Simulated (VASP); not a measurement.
Output of a VASP run:

### OUTCAR
```
 ion  position               nearest neighbor table
   1  0.000  0.000  0.000-   2 2.69   3 2.69   3 2.69   2 2.69   3 2.69   2 2.69
   2  0.333  0.667  0.265-   1 2.69   1 2.69   1 2.69
   3  0.667  0.333  0.735-   1 2.69   1 2.69   1 2.69
  LATTYP: Found a hexagonal cell.
 ALAT       =     3.7382440069
 C/A-ratio  =     1.6159163492
 Subroutine PRICEL returns:
 Original cell was already a primitive cell.
 Subroutine GETGRP returns: Found 12 space group operations
The static configuration has the point symmetry D_3d.
The dynamic configuration has the point symmetry D_3d.
 Subroutine INISYM returns: Found 12 space group operations
 Subroutine IBZKPT returns following result:
 Found     84 irreducible k-points:

 Following reciprocal coordinates:
            Coordinates               Weight
  0.000000  0.000000  0.000000      1.000000
  0.090909  0.000000  0.000000      6.000000
  0.181818  0.000000  0.000000      6.000000
  0.272727  0.000000  0.000000      6.000000
  0.363636  0.000000  0.000000      6.000000
  0.454545 -0.000000  0.000000      6.000000
  0.090909  0.090909  0.000000      6.000000
  0.181818  0.090909  0.000000     12.000000
  0.272727  0.090909  0.000000     12.000000
  0.363636  0.090909  0.000000     12.000000
  0.454545  0.090909  0.000000      6.000000
  0.181818  0.181818  0.000000      6.000000
  0.272727  0.181818  0.000000     12.000000
  0.363636  0.181818  0.000000     12.000000
  0.272727  0.272727  0.000000      6.000000
  0.363636  0.272727  0.000000      6.000000
  0.000000  0.000000  0.166667      2.000000
  0.090909  0.000000  0.166667      6.000000
  0.000000  0.090909  0.166667      6.000000
  0.181818  0.000000  0.166667      6.000000
  0.000000  0.181818  0.166667      6.000000
  0.272727  0.000000  0.166667      6.000000
  0.000000  0.272727  0.166667      6.000000
  0.363636  0.000000  0.166667      6.000000
  0.000000  0.363636  0.166667      6.000000
  0.454545 -0.000000  0.166667      6.000000
 -0.000000  0.454545  0.166667      6.000000
  0.090909  0.090909  0.166667     12.000000
  0.181818  0.090909  0.166667     12.000000
 -0.090909  0.272727  0.166667     12.000000
  0.272727  0.090909  0.166667     12.000000
 -0.090909  0.363636  0.166667     12.000000
  0.363636  0.090909  0.166667     12.000000
 -0.090909  0.454545  0.166667     12.000000
  0.454545  0.090909  0.166667     12.000000
  0.181818  0.181818  0.166667     12.000000
  0.272727  0.181818  0.166667     12.000000
 -0.181818  0.454545  0.166667     12.000000
  0.363636  0.181818  0.166667     12.000000
 -0.181818 -0.454545  0.166667     12.000000
   k-points           NKPTS =     84   k-points in BZ     NKDIM =     84   number of bands    NBANDS=     16
   number of dos      NEDOS =    601   number of ions     NIONS =      3
   total plane-waves  NPLWV =  37632
   dimension x,y,z NGX =    28 NGY =   28 NGZ =   48
   dimension x,y,z NGXF=    56 NGYF=   56 NGZF=   96
   ions per type =               1   2
   PREC   = accura    normal or accurate (medium, high low for compatibility)
   ISTART =      0    job   : 0-new  1-cont  2-samecut
   ICHARG =      2    charge: 1-file 2-atom 10-const
   ISPIN  =      1    spin polarized calculation?
   LNONCOLLINEAR =      F non collinear calculations
   LSORBIT =      F    spin-orbit coupling
   INIWAV =      1    electr: 0-lowe 1-rand  2-diag
   ENCUT  =  520.0 eV  38.22 Ry    6.18 a.u.   6.95  6.95 11.23*2*pi/ulx,y,z
   NELM   =    100;   NELMIN=  2; NELMDL= -5     # of ELM steps
   EDIFF  = 0.1E-06   stopping-criterion for ELM
   LREAL  =      F    real-space projection
   NLSPLINE    = F    spline interpolate recip. space projectors
   LMAXMIX     =    4 max onsite mixed and CHGCAR
   VOSKOWN=      0    Vosko Wilk Nusair interpolation
   EDIFFG = 0.1E-05   stopping-criterion for IOM
   NSW    =      0    number of steps for IOM
...
```

**OSZICAR**
```
       N       E                     dE             d eps       ncg     rms          rms(c)
DAV:   1     0.171607487179E+03    0.17161E+03   -0.11919E+04  2688   0.137E+03
DAV:   2    -0.114858940932E+02   -0.18309E+03   -0.18173E+03  3536   0.305E+02
DAV:   3    -0.208736029510E+02   -0.93877E+01   -0.93753E+01  4880   0.640E+01
DAV:   4    -0.210450409495E+02   -0.17144E+00   -0.17141E+00  3520   0.757E+00
DAV:   5    -0.210478347425E+02   -0.27938E-02   -0.27937E-02  4384   0.801E-01    0.139E+01
DAV:   6    -0.195944229050E+02    0.14534E+01   -0.74137E+00  3224   0.142E+01    0.573E+00
DAV:   7    -0.195297674797E+02    0.64655E-01   -0.51298E-01  3376   0.425E+00    0.270E+00
DAV:   8    -0.195286714600E+02    0.10960E-02   -0.10122E-01  3784   0.200E+00    0.550E-01
DAV:   9    -0.195298625205E+02   -0.11911E-02   -0.10743E-02  3456   0.817E-01    0.216E-01
DAV:  10    -0.195301122174E+02   -0.24970E-03   -0.76849E-04  4232   0.243E-01    0.804E-02
DAV:  11    -0.195300903253E+02    0.21892E-04   -0.30421E-05  3144   0.421E-02    0.249E-02
DAV:  12    -0.195301022978E+02   -0.11973E-04   -0.26681E-05  3592   0.387E-02    0.682E-03
DAV:  13    -0.195301028363E+02   -0.53844E-06   -0.87938E-07  3544   0.655E-03    0.278E-03
DAV:  14    -0.195301029153E+02   -0.79030E-07   -0.60994E-07  3544   0.524E-03
   1 F= -.20744669E+02 E0= -.20744669E+02  d E =0.000000E+00
```

OUTCAR:
```
------------------------ aborting loop because EDIFF is reached ----------------------------------------
 Edisp (eV)   -1.21457
  FORCE on cell =-STRESS in cart. coord.  units (eV):
  Direction    XX          YY          ZZ          XY          YZ          ZX
  --------------------------------------------------------------------------------------
  Total      -0.03479    -0.03479    -0.04842     0.00000     0.00000     0.00000
  in kB      -0.76247    -0.76247    -1.06115     0.00000     0.00000     0.00000
  external pressure =       -0.86 kB  Pullay stress =        0.00 kB
  volume of cell :       73.11
      direct lattice vectors                 reciprocal lattice vectors
     1.869121907 -3.237414331  0.000000000     0.267505291 -0.154444241  0.000000000
     1.869121907  3.237414331  0.000000000     0.267505291  0.154444241  0.000000000
     0.000000000  0.000000000  6.040689608     0.000000000  0.000000000  0.165544013
  FREE ENERGIE OF THE ION-ELECTRON SYSTEM (eV)
  ---------------------------------------------------
  free  energy   TOTEN  =       -20.7446692519 eV

  energy  without entropy=      -20.7446692519  energy(sigma->0) =      -20.74466925

 total charge

# of ion       s       p       d       tot
------------------------------------------
    1        2.169   6.009   1.481   9.659
    2        1.465   2.397   0.030   3.892
    3        1.465   2.397   0.030   3.892
--------------------------------------------------
tot          5.099  10.803   1.541  17.444

 Electric field gradients after diagonalization (V/A^2)
 (convention: |V_zz| > |V_xx| > |V_yy|)
----------------------------------------------------------------------
 ion       V_xx      V_yy      V_zz     asymmetry (V_yy - V_xx)/ V_zz
----------------------------------------------------------------------
   1      16.044    16.042   -32.087       0.000
   2      -4.921    -4.920     9.841       0.000
   3      -4.921    -4.920     9.841       0.000
```
(Selected blocks of OUTCAR.)

File POSCAR:
```
ZrSe2
1
    1.8691219073    -3.2374143310    -0.0000000000
    1.8691219073     3.2374143310     0.0000000000
   -0.0000000000     0.0000000000     6.0406896080
Zr Se
1 2
Direct
  0.0000000000   1.0000000000   0.0000000000
  0.3333330000   0.6666670000   0.2648936141
  0.6666670000   0.3333330000   0.7351063859
```

**Question.** Write an INCAR and KPOINTS that could have produced this output.

**Answer.** Several could match; the one computed here: the input of the run itself, PBE GGA with D3 dispersion (Becke-Johnson damping), plane waves, VASP's PBE PAW potentials (set 64).

INCAR:
```
SYSTEM = ZrSe2
PREC = Accurate
ENCUT = 520
EDIFF = 1E-7
NELM = 100
ALGO = Normal
LREAL = .FALSE.
LASPH = .TRUE.
ISMEAR = -5
GGA = PE
IVDW = 12
LMAXMIX = 4
LWAVE = .FALSE.
LCHARG = .TRUE.
LORBIT = 11
NEDOS = 601
ISIF = 2
LEFG = .TRUE.
```

**KPOINTS**
```
Automatic mesh
0
Gamma
11 11 6
0 0 0
```

POTCAR, in this order: Zr_sv Se (PBE.64 set). Program: vasp_std.

The compound is ZrSe2 in the 1T layered structure. It was relaxed first.
